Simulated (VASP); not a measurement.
# SN2O2 in VASP: a series of runs, part 3 of 4

VASP 6.6.1. The steps go on from the part before.

### 5 Single point, PBEsol

INCAR reads:

```
SYSTEM = SN2O2
ALGO = Fast ; EDIFF = 1E-6
ENCUT = 520 ; GGA = PS
ISIF = 2 ; ISMEAR = -1
LASPH = .TRUE. ; LCHARG = .TRUE.
LELF = .TRUE. ; LREAL = Auto
LVHAR = .TRUE. ; LWAVE = .FALSE.
NBANDS = 88 ; NELM = 100
PREC = Accurate ; SIGMA = 0.02
```

KPOINTS reads:

```
k-points
0
G
  1 1 1
  0 0 0
```

POSCAR reads:

```
SN2O2
1.0
    8.7065880000      0.0000000000      0.0000000000
    0.0000000000      8.7065880000      0.0000000000
    0.0000000000      0.0000000000      8.7065880000
S O N
5 10 10
Direct
    0.6425479189      0.0629178732      0.6599140789
    0.4360835726      0.2933985162     -0.0047205633
    0.9635921672      0.1402616042      0.1571338853
    0.6484170378      0.5433012335      0.5908054912
    0.3484028416      0.8064238253      0.3831925893
    0.6670121522      0.1790023830      0.5399704224
    0.7432302987     -0.0629178732      0.6684363611
    0.2789496873      0.2582067740     -0.0414858266
    0.4914669214      0.2649373095      0.1542854675
    0.8780936918      0.1969198497      0.0259688411
    0.8850883951      0.0361680144      0.2604234862
    0.5590938724      0.4764897570      0.7195011410
    0.5825933190      0.5429566668      0.4397015226
    0.4831513792      0.9029599195      0.3844330293
    0.2536355229      0.8030011297      0.2422992796
    0.0792043910      1.0263033004      0.7431613854
    0.0505019877      0.9843695372      0.6221036300
    0.0760114065      0.5611497868      0.4102640437
   -0.0057657489      0.4937755180      0.3479663905
   -0.0024808800      0.5394191157      0.8378712763
   -0.1064481287      0.5607363068      0.9060839907
    0.3778977482      0.7225448132      0.8831817929
    0.4231048948      0.8269255419      0.8359991308
    0.2529808462      0.2953740317      0.4189356382
    0.2433444651      0.1729035530      0.4056468504
```

Potentials or basis: VASP PAW PBE potentials, release 64 (S, O, N).

Run with:

```sh
cat potpaw_PBE.64/S/POTCAR potpaw_PBE.64/O/POTCAR potpaw_PBE.64/N/POTCAR > POTCAR
mpirun -np 1 vasp_gam > vasp.out
```

OUTCAR:

```text
SYSTEM = SN2O2
   EDIFF = 1E-6
   ENCUT = 520
   GGA = PS
   ISIF = 2
   ISMEAR = -1
   LASPH = .TRUE.
   LREAL = Auto
   NELM = 100
   PREC = Accurate

 ion  position               nearest neighbor table
   1  0.643  0.063  0.660-   7 1.41   6 1.47
   2  0.436  0.293  0.995-   8 1.44   9 1.49
   3  0.964  0.140  0.157-  11 1.45  10 1.45
   4  0.648  0.543  0.591-  13 1.44  12 1.48
   5  0.348  0.806  0.383-  14 1.44  15 1.48
   6  0.667  0.179  0.540-   1 1.47
   7  0.743  0.937  0.668-   1 1.41
   8  0.279  0.258  0.959-   2 1.44
   9  0.491  0.265  0.154-   2 1.49
  10  0.878  0.197  0.026-   3 1.45
  11  0.885  0.036  0.260-   3 1.45
[... 12 lines left out ...]
  24  0.253  0.295  0.419-  25 1.08
  25  0.243  0.173  0.406-  24 1.08

  LATTYP: Found a simple cubic cell.
 ALAT       =     8.7065880000

  Lattice vectors:

 A1 = (   8.7065880000,   0.0000000000,   0.0000000000)
 A2 = (   0.0000000000,   8.7065880000,   0.0000000000)
 A3 = (   0.0000000000,   0.0000000000,   8.7065880000)

Analysis of symmetry for initial positions (statically):
=====================================================================
 Subroutine PRICEL returns:
 Original cell was already a primitive cell.

 Routine SETGRP: Setting up the symmetry group for a
 simple cubic supercell.

 Subroutine GETGRP returns: Found  1 space group operations
 (whereof  1 operations were pure point group operations)
 out of a pool of 48 trial point group operations.

The static configuration has the point symmetry C_1 .

Analysis of symmetry for dynamics (positions and initial velocities):
=====================================================================
 Subroutine PRICEL returns:
 Original cell was already a primitive cell.

 Routine SETGRP: Setting up the symmetry group for a
 simple cubic supercell.

 Subroutine GETGRP returns: Found  1 space group operations
 (whereof  1 operations were pure point group operations)
 out of a pool of 48 trial point group operations.

The dynamic configuration has the point symmetry C_1 .

 Subroutine INISYM returns: Found  1 space group operations
 (whereof  1 operations are pure point group operations),
 and found     1 'primitive' translations

----------------------------------------------------------------------------------------

                                     Primitive cell

  volume of cell :     660.0001

  direct lattice vectors                    reciprocal lattice vectors
     8.706588000  0.000000000  0.000000000     0.114855555  0.000000000  0.000000000
     0.000000000  8.706588000  0.000000000     0.000000000  0.114855555  0.000000000
     0.000000000  0.000000000  8.706588000     0.000000000  0.000000000  0.114855555

  length of vectors
     8.706588000  8.706588000  8.706588000     0.114855555  0.114855555  0.114855555

  position of ions in fractional coordinates (direct lattice)
     0.642547919  0.062917873  0.659914079
     0.436083573  0.293398516  0.995279437
     0.963592167  0.140261604  0.157133885
     0.648417038  0.543301234  0.590805491
     0.348402842  0.806423825  0.383192589
     0.667012152  0.179002383  0.539970422
[... 17 lines left out ...]
     0.252980846  0.295374032  0.418935638
     0.243344465  0.172903553  0.405646850

  ion indices of the primitive-cell ions
   primitive index   ion index
                 1           1
                 2           2
                 3           3
                 4           4
                 5           5
                 6           6
[... 17 lines left out ...]
                24          24
                25          25

----------------------------------------------------------------------------------------

 KPOINTS: k-points

Automatic generation of k-mesh.
 Grid dimensions read from file:
 generate k-points for:    1    1    1

 Generating k-lattice:

  Cartesian coordinates                     Fractional coordinates (reciprocal lattice)
     0.114855555  0.000000000  0.000000000     1.000000000  0.000000000  0.000000000
     0.000000000  0.114855555  0.000000000     0.000000000  1.000000000  0.000000000
     0.000000000  0.000000000  0.114855555     0.000000000  0.000000000  1.000000000

  Length of vectors
     0.114855555  0.114855555  0.114855555

  Shift w.r.t. Gamma in fractional coordinates (k-lattice)
     0.000000000  0.000000000  0.000000000

 Subroutine IBZKPT returns following result:
 ===========================================

 Found      1 irreducible k-points:

 Following reciprocal coordinates:
            Coordinates               Weight
  0.000000  0.000000  0.000000      1.000000
   k-points           NKPTS =      1   k-points in BZ     NKDIM =      1   number of bands    NBANDS=     88
   number of dos      NEDOS =    301   number of ions     NIONS =     25
   total plane-waves  NPLWV = 343000
   dimension x,y,z NGX =    70 NGY =   70 NGZ =   70
   dimension x,y,z NGXF=   140 NGYF=  140 NGZF=  140
   ions per type =               5  10  10
   NGX,Y,Z   is equivalent  to a cutoff of  13.37, 13.37, 13.37 a.u.
   NGXF,Y,Z  is equivalent  to a cutoff of  26.73, 26.73, 26.73 a.u.
 SYSTEM =  SN2O2
   PREC   = accura    normal or accurate (medium, high low for compatibility)
   ISTART =      0    job   : 0-new  1-cont  2-samecut
   ICHARG =      2    charge: 1-file 2-atom 10-const
   ISPIN  =      1    spin polarized calculation?
   LNONCOLLINEAR =      F non collinear calculations
   LSORBIT =      F    spin-orbit coupling
   LASPH  =      T    aspherical Exc in radial PAW
   ENCUT  =  520.0 eV  38.22 Ry    6.18 a.u.  16.19 16.19 16.19*2*pi/ulx,y,z
   NELM   =    100;   NELMIN=  2; NELMDL= -5     # of ELM steps
   EDIFF  = 0.1E-05   stopping-criterion for ELM
   LREAL  =      T    real-space projection
   EDIFFG = 0.1E-04   stopping-criterion for IOM
   NSW    =      0    number of steps for IOM
   IBRION =     -1    ionic relax: 0-MD 1-quasi-New 2-CG
   NFREE  =      0    steps in history (QN), initial steepest desc. (CG)
   ISIF   =      2    stress and relaxation
   ISYM   =      2    0-nonsym 1-usesym 2-fastsym
   POTIM  = 0.5000    time-step for ionic-motion
   TEBEG  =    0.0;   TEEND  =   0.0 temperature during run
   PSTRESS=    0.0 pullay stress
   NELECT =     140.0000    total number of electrons
   NUPDOWN=      -1.0000    fix difference up-down
   EMIN   =  10.00;   EMAX   =-10.00  energy-range for DOS
   EFERMI =   0.00;   METHOD = LEGACY
   ISMEAR =    -1;   SIGMA  =   0.02  broadening in eV -4-tet -1-fermi 0-gaus
   EFERMI_NEDOS =   21; number of points for ismear=-14 and -15
   IALGO  =     68    algorithm
   IMIX   =      4    mixing-type and parameters
     AMIX     =   0.40;   BMIX     =  1.00
     AMIX_MAG =   1.60;   BMIX_MAG =  1.00
  volume/ion in A,a.u.               =      26.40       178.16
  Fermi-wavevector in a.u.,A,eV,Ry     =   0.976344  1.845023 12.969720  0.953248
  Thomas-Fermi vector in A             =   2.106955
   LORBIT       =      0    0 simple, 1 ext, 2 COOP (PROOUT), +10 PAW based schemes
   GGA     = PS    functional components
   LHFCALC =     F    Hartree Fock is set to
   AEXX    =    0.0000 exact exchange contribution
   IVDW    =     0    specifies the selected vdW correction
   LEPSILON=     F    determine dielectric tensor
   LRPA    =     F    only Hartree local field effects (RPA)
 non-spin polarized calculation
 RMM-DIIS sequential band-by-band and
  energy-cutoff  :      520.00
  volume of cell :      660.00
 maximum number of plane-waves:      8923
 NGX is ok and might be reduce to    70
   NGX = 33   NGY = 33   NGZ = 33

 number of electron     140.0000006 magnetization

 Free energy of the ion-electron system (eV)
  ---------------------------------------------------
  ext. energy  EPLUGINS =         0.00000000
  ---------------------------------------------------
  free energy    TOTEN  =      -173.53013253 eV

  energy without entropy =     -173.53013253  energy(sigma->0) =     -173.53013253

 E-fermi :  -3.3921     XC(G=0):  -6.0546

 val. band max:       -3.9044815990   @ k =   0.0000   0.0000   0.0000
 cond. band min:      -1.1517118646   @ k =   0.0000   0.0000   0.0000
 fundamental gap:      2.7527697345
 Fermi energy:        -3.3920722897

 k-point     1 :       0.0000    0.0000    0.0000
  band No.  band energies     occupation
      1     -25.3222      2.00000
      2     -25.2915      2.00000
      3     -25.2170      2.00000
      4     -25.0956      2.00000
      5     -25.0230      2.00000
      6     -24.8916      2.00000
[... 74 lines left out ...]
     81       1.8450      0.00000
     82       1.9176      0.00000
 [bands above 82 left out]

------------------------ aborting loop because EDIFF is reached ----------------------------------------

  FORCE on cell =-STRESS in cart. coord.  units (eV):
  Direction    XX          YY          ZZ          XY          YZ          ZX
  --------------------------------------------------------------------------------------
  -------------------------------------------------------------------------------------
  Total        7.4099468     15.2579882     -6.6599409      2.7363001      1.2884459     -1.1646224
  in kB       17.9879509     37.0393943    -16.1672805      6.6424810      3.1277555     -2.8271687
  external PRESSURE =      12.9533549 kB  Pullay stress =       0.0000000 kB

 VOLUME and BASIS-vectors are now :
 -----------------------------------------------------------------------------
  energy-cutoff  :      520.00
  volume of cell :      660.00
      direct lattice vectors                 reciprocal lattice vectors
     8.706588000  0.000000000  0.000000000     0.114855555  0.000000000  0.000000000
     0.000000000  8.706588000  0.000000000     0.000000000  0.114855555  0.000000000
     0.000000000  0.000000000  8.706588000     0.000000000  0.000000000  0.114855555

 POSITION                                       TOTAL-FORCE (eV/Angst)
 -----------------------------------------------------------------------------------
      5.59440      0.54780      5.74560        -1.440981      2.890044     -1.147599
      3.79680      2.55450      8.66549         1.295380     -0.279819      2.060665
      8.38960      1.22120      1.36810        -0.524014     -0.127342     -0.023814
      5.64550      4.73030      5.14390        -0.583584     -0.889463      1.769878
      3.03340      7.02120      3.33630        -1.185419     -0.107115     -1.474888
      5.80740      1.55850      4.70130        -0.053527     -0.839486      0.993494
[... 17 lines left out ...]
      2.20260      2.57170      3.64750         0.711852      5.994221      0.743801
      2.11870      1.50540      3.53180        -0.449310     -6.146537     -0.636445
 -----------------------------------------------------------------------------------
    total drift:                                0.009559     -0.002325     -0.003756

  FREE ENERGIE OF THE ION-ELECTRON SYSTEM (eV)
  ---------------------------------------------------
  free  energy   TOTEN  =      -173.5301325344 eV

  energy  without entropy=     -173.5301325344  energy(sigma->0) =     -173.53013253
```

It took 2.2 min on 1 thread of Intel Xeon Platinum 8488C (Sapphire Rapids), shared host; peak memory 0.68 GiB.

Results:

* Free energy: -173.5301 eV
* Pressure: 1.3 GPa
* Largest force: 7.417 eV/Å
* Band gap on the k mesh: 2.75 eV, direct

Forces on the atoms (eV/Å):
```
S   -1.441  2.890 -1.148
S    1.295 -0.280  2.061
S   -0.524 -0.127 -0.024
S   -0.584 -0.889  1.770
S   -1.185 -0.107 -1.475
O   -0.054 -0.839  0.993
O    1.409 -2.004  0.131
O   -0.487 -0.101 -0.037
O   -0.773  0.370 -1.990
O    0.164 -0.037  0.030
O    0.257  0.109 -0.129
O    0.915  0.836 -1.501
O   -0.317  0.084 -0.387
O    0.127  0.064  0.040
O    1.085  0.062  1.388
N   -0.888 -1.364 -3.823
N    1.074  1.312  3.866
N    4.721  4.162  3.766
N   -4.989 -3.987 -3.771
N    1.775 -0.351 -1.158
N   -1.743  0.373  1.186
N   -2.586 -5.915  2.749
N    2.487  5.892 -2.645
N    0.712  5.994  0.744
N   -0.449 -6.147 -0.636
```

Stress tensor (GPa, compression positive):
```
 1.80  0.66 -0.28
 0.66  3.70  0.31
-0.28  0.31 -1.62
```

Levels at points of the mesh, in eV from the valence-band top:
```csv
k point,band 66,band 67,band 68,band 69,band 70,band 71,band 72,band 73,band 74,band 75
"(0.00, 0.00, 0.00)",-0.56,-0.33,-0.31,-0.11,0.00,2.75,3.16,3.23,3.39,3.46
```

Caveat: the standard files for N, O and F lose accuracy on very short bonds; the PAW data sets were made with another functional, which shifts forces and pressure a little. Expect the measured gap to be larger: semilocal functionals such as PBEsol lack the derivative discontinuity.

[end of part 3 of 4]
